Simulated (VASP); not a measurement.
The system is GaF.

```
Ga F
1.0
     0.00000    2.57696    2.57696
     2.57696    0.00000    2.57696
     2.57696    2.57696    0.00000
Ga F
1 1
Direct
  0.25000 0.25000 0.25000
  0.00000 0.00000 0.00000
```

The cell was built by a generator and needn't be a form met in nature.

- Program: VASP 6.6.1
- Task: relaxation of cell and atoms
- Functional: LDA
- Potentials or basis: VASP PAW LDA potentials, release 64 (Ga_d, F)
- Cutoff: 600 eV
- k mesh: 9 × 9 × 9
- Occupations: fermi-dirac, width 0.05 eV
- Spin: no spin polarisation

At the start: pressure 8.3 GPa; volume 17.11 Å³/atom.

Q: How do energy, volume and symmetry change on relaxing?

A: Over 4 steps the energy falls by 67.5 meV/atom and the volume is 20.10 Å³/atom (+17.5 %); space group F-43m (No. 216, to 0.05 Å).

Step by step:
```tsv
step	energy change (eV)	largest force (eV/Å)	pressure (GPa)	volume (Å³)
1	0.0000	0.0000	8.29	34.23
2	-0.1289	0.0000	1.42	38.80
3	-0.1348	0.0000	-0.25	40.46
4	-0.1350	0.0000	0.00	40.20
```

Final structure:
```cif
data_structure
_symmetry_space_group_name_H-M 'P 1'
_symmetry_Int_Tables_number 1
_cell_length_a 3.8453
_cell_length_b 3.8453
_cell_length_c 3.8453
_cell_angle_alpha 60.000
_cell_angle_beta 60.000
_cell_angle_gamma 60.000
_cell_volume 40.20
loop_
_atom_site_label
_atom_site_type_symbol
_atom_site_fract_x
_atom_site_fract_y
_atom_site_fract_z
_atom_site_occupancy
Ga1 Ga 0.25000 0.25000 0.25000 1
F1 F 0.00000 0.00000 0.00000 1
```

Caveat: the volume moved by over 15 % at a fixed basis, so the end points are rough.

Cost: the LDA cell relaxation behind this (2 atoms in its input) took 38 s of wall time on one MPI rank of Intel Xeon 6975P-C (Granite Rapids). Command: `mpirun -np 1 vasp_std > vasp.out`. The host was shared with other jobs.
